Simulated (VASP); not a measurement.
These are PBE GGA with D3 dispersion (Becke-Johnson damping), VASP's PBE PAW potentials (set 64) (plane waves; VASP 6.6.1) values and carry that method's errors. For the first row: Run with 520 eV cut-off, 4×4×4 Γ-centred mesh, Gaussian smearing of 0.050 eV, potentials Cs_sv Pb_d Cl.

| system | energy (eV/atom) |
|---|---|
| CsPbCl3 (cubic perovskite) | -3.7000 |
| Cs atom | -0.1659 |
| Pb atom | -0.6153 |
| Cl atom | -0.3707 |

Atoms are spin-polarised in a large box without symmetry, with the spin fixed by Hund's rule, and may not be in the lowest state of each functional; no zero-point energy is added.  Spin-orbit coupling is left out, which shifts such energies by up to tenths of an eV for the heavy elements here.

Task: What is the cohesive energy per atom of CsPbCl3?

Result: The references average (1×(-0.1659) + 1×(-0.6153) + 3×(-0.3707))/5 = -0.3787 eV, so the cohesive energy is -0.3787 − (-3.7000) = 3.321 eV/atom.
